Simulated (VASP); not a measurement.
Data:

```xyz
5
Lattice="2.2984 -3.9809 0.0000 2.2984 3.9809 0.0000 0.0000 0.0000 7.2717" Properties=species:S:1:pos:R:3 pbc="T T T"
Mg     0.0000     0.0000     0.0000
Mg     2.2984     1.3270     4.5995
Mg     2.2984    -1.3270     2.6722
Sb     2.2984     1.3270     1.6389
Sb     2.2984    -1.3270     5.6329
```

Computed with PBE GGA, VASP's PBE PAW potentials (set 64) (plane waves; VASP). Numerical set-up: 480 eV cut-off, 8×8×4 Γ-centred mesh, Gaussian smearing of 0.050 eV, potentials Mg Sb.

Each row applies one change to this cell, which was relaxed at other settings and keeps the small stress of the first row; at a fixed cut-off the stress holds a Pulay part, so it need not integrate to ΔE exactly. Stress is in GPa, positive when the cell is compressed.

| change | ΔE (meV/atom) | σxx | σyy | σzz | largest shear component, with its sign (GPa) | largest force (eV/Å) |
|---|---|---|---|---|---|---|
| none | 0.0 | 0.02 | 0.02 | -0.02 | 0.00 | 0.014 |
| shear strain γ_xy = +0.5 % with the ions relaxed | 0.0 | 0.01 | 0.01 | 0.00 | -0.09 | 0.004 |
| shear strain γ_xy = -0.5 % with the ions relaxed | 0.0 | 0.01 | 0.01 | 0.00 | 0.09 | 0.004 |
| shear strain γ_xy = +1.0 % with the ions relaxed | 0.1 | 0.01 | 0.01 | 0.00 | -0.18 | 0.004 |
| shear strain γ_xy = -1.0 % with the ions relaxed | 0.1 | 0.01 | 0.01 | 0.00 | 0.18 | 0.004 |
| shear strain γ_xy = +1.5 % with the ions relaxed | 0.3 | 0.01 | 0.02 | 0.00 | -0.27 | 0.005 |
| shear strain γ_xy = -1.5 % with the ions relaxed | 0.3 | 0.01 | 0.02 | 0.00 | 0.27 | 0.005 |
| shear strain γ_xy = +2.0 % with the ions relaxed | 0.6 | 0.01 | 0.03 | 0.00 | -0.35 | 0.005 |
| shear strain γ_xy = -2.0 % with the ions relaxed | 0.6 | 0.01 | 0.03 | 0.00 | 0.35 | 0.005 |
| shear strain γ_xy = +2.5 % with the ions relaxed | 0.9 | 0.02 | 0.03 | 0.01 | -0.44 | 0.003 |
| shear strain γ_xy = -2.5 % with the ions relaxed | 0.9 | 0.02 | 0.03 | 0.01 | 0.44 | 0.003 |
| shear strain γ_xy = +3.0 % with the ions relaxed | 1.3 | 0.02 | 0.04 | 0.01 | -0.53 | 0.004 |
| shear strain γ_xy = -3.0 % with the ions relaxed | 1.3 | 0.02 | 0.04 | 0.01 | 0.53 | 0.004 |

Failed runs are left out, and for metals the shear rows, which the mesh's noise covers.

The compound is Mg3Sb2 in the a-la2o3 structure.
